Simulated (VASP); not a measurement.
SrCaC4: electric field gradients with PBEsol

SrCaC4:

```xyz
24
Lattice="6.8206 0.0000 0.0000 0.0000 -8.6307 0.0000 2.2363 4.3153 -7.1943" Properties=species:S:1:pos:R:3 pbc="T T T"
Sr    3.9694   -2.9511   -1.7986
Sr    3.9694   -7.2664   -1.7986
Sr    1.6772    0.7934   -5.3957
Sr    1.6772   -3.5219   -5.3957
Ca    0.5591   -5.1234   -1.7986
Ca    0.5591   -0.8080   -1.7986
Ca    5.0875    2.9657   -5.3957
Ca    5.0875   -1.3496   -5.3957
C     2.7398   -4.9830   -3.1298
C     2.7398   -0.6677   -3.1298
C     6.3780    1.5554   -3.2097
C     6.3780   -2.7600   -3.2097
C     5.1989   -4.9830   -0.4673
C     5.1989   -0.6677   -0.4673
C     1.5607   -7.0753   -0.3874
C     1.5607   -2.7600   -0.3874
C     6.0892   -3.7130   -3.9846
C     6.0892    0.6023   -3.9846
C     2.9068   -5.8053   -4.0644
C     2.9068   -1.4900   -4.0644
C     4.0859   -3.7130   -6.8069
C     4.0859    0.6023   -6.8069
C     7.2683    2.8254   -6.7270
C     7.2683   -1.4900   -6.7270
```

| Item | Value |
| --- | --- |
| Program | VASP 6.6.1 |
| Task | electric field gradients |
| Functional | PBEsol |
| Potentials or basis | VASP PAW PBE potentials, release 64 (Sr_sv, Ca_sv, C) |
| Cutoff | 520 eV |
| k mesh | 6 × 4 × 4 |
| Occupations | fermi-dirac, width 0.05 eV |
| Spin | no spin polarisation |
| Dipole correction | no |
| Further INCAR settings | LREAL = Auto; ALGO = Normal; EDIFF = 1e-08; NBANDS = 90 |

| Item | Value |
| --- | --- |
| Pressure | -1.0 GPa |
| Largest force | 0.142 eV/Å |
| Band gap on the k mesh | 1.85 eV |

Forces on the atoms (eV/Å):
```
Sr   0.000  0.000  0.000
Sr   0.000  0.000  0.000
Sr   0.000  0.000  0.000
Sr   0.000  0.000  0.000
Ca   0.000  0.006  0.000
Ca   0.000  0.006  0.000
Ca   0.000 -0.006  0.000
Ca   0.000 -0.006  0.000
C   -0.019  0.094  0.106
C   -0.019  0.094  0.106
C    0.033  0.103  0.080
C    0.033  0.103  0.080
C    0.019  0.094 -0.106
C    0.019  0.094 -0.106
C   -0.033  0.103 -0.080
C   -0.033  0.103 -0.080
C   -0.033 -0.103 -0.080
C   -0.033 -0.103 -0.080
C    0.019 -0.094 -0.106
C    0.019 -0.094 -0.106
C    0.033 -0.103  0.080
C    0.033 -0.103  0.080
C   -0.019 -0.094  0.106
C   -0.019 -0.094  0.106
```

Stress tensor (GPa, compression positive):
```
-0.76  0.00 -0.89
 0.00 -1.61  0.00
-0.89  0.00 -0.74
```

Levels at points of the mesh, in eV from the valence-band top:
```csv
k point,band 69,band 70,band 71,band 72,band 73,band 74,band 75,band 76
"(0.00, 0.00, 0.00)",-0.60,-0.54,-0.27,-0.27,1.85,3.07,3.54,3.54
"(0.50, 0.00, 0.00)",-0.54,-0.51,-0.51,-0.16,2.55,2.80,3.17,3.17
"(0.00, 0.50, 0.00)",-0.45,-0.45,-0.24,-0.24,3.16,3.16,3.73,3.73
"(0.50, 0.50, 0.00)",-0.47,-0.47,-0.28,-0.28,3.07,3.07,3.54,3.54
"(0.00, 0.00, 0.50)",-0.42,-0.42,-0.40,0.00,3.13,3.13,3.65,3.65
"(0.50, 0.00, 0.50)",-0.48,-0.48,-0.21,-0.21,2.41,2.55,3.50,3.50
```

Electric field gradients, principal values (V/Å²):
```csv
atom,least,middle,greatest (by size)
1 Sr,-5.241,-16.203,21.444
2 Sr,-5.241,-16.203,21.444
3 Sr,-5.241,-16.203,21.444
4 Sr,-5.241,-16.203,21.444
5 Ca,-0.796,-8.780,9.576
6 Ca,-0.796,-8.780,9.576
7 Ca,-0.796,-8.780,9.576
8 Ca,-0.796,-8.780,9.576
9 C,36.474,37.112,-73.586
10 C,36.474,37.112,-73.586
11 C,35.422,38.049,-73.471
12 C,35.422,38.049,-73.471
13 C,36.475,37.112,-73.587
14 C,36.475,37.112,-73.587
15 C,35.423,38.049,-73.472
16 C,35.423,38.049,-73.472
17 C,35.422,38.049,-73.471
18 C,35.422,38.049,-73.471
19 C,36.474,37.112,-73.586
20 C,36.474,37.112,-73.586
21 C,35.423,38.049,-73.472
22 C,35.423,38.049,-73.472
23 C,36.475,37.112,-73.587
24 C,36.475,37.112,-73.587
```

Run time: 9.5 min on 4 MPI ranks on Intel(R) Xeon(R) Platinum 8559C (Emerald Rapids), on a shared host, peak memory 1 GiB a rank.

Caveat: without QUAD_EFG the Cq values of the log hold for a quadrupole moment of 1 mb, not for the nuclei; the PAW data sets were made with another functional, which shifts forces and pressure a little. A k mesh can miss the band edges.
